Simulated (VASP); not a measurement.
Data:

```
N
1.0
    5.56052     0.00000     0.00000
    0.00000     5.56052     0.00000
    0.00000     0.00000     5.56052
N
8
Direct
  0.04224   0.04836   0.05727
  0.96709   0.93832   0.96393
  0.44087   0.94061   0.53583
  0.55476   0.06421   0.45048
  0.54403   0.43287   0.94136
  0.44532   0.55528   0.05698
  0.95091   0.56588   0.42807
  0.05480   0.45448   0.56607
```

The numbers are results of PBE GGA, VASP's PBE PAW potentials (set 64) (plane waves; VASP 6.6.1), not measurements. Numerical set-up: 400 eV cut-off, 4×4×4 Γ-centred mesh, Gaussian smearing of 0.010 eV, potentials N.

At this cut-off the stress carries a Pulay error, which pulls relaxed volumes low.

Task: Give the force on each atom (eV/Å).

Result: 
```csv
atom,Fx,Fy,Fz
N1,32.740,47.906,40.632
N2,-32.753,-47.882,-40.665
N3,-8.115,-8.800,6.123
N4,8.130,8.804,-6.104
N5,2.688,-3.333,-3.126
N6,-2.666,3.336,3.119
N7,1.856,-2.007,2.501
N8,-1.879,1.975,-2.479
```

Task: Give the stress tensor in GPa (positive for a compressed cell).

Result: 
```
13.80  23.16   9.37
23.16  29.70  22.64
 9.37  22.64  18.38
```
The pressure is its mean diagonal, 20.63 GPa.

The structure comes from a computed database's N2 entry; how it stands against other phases isn't given here. The cell was not relaxed at this level.
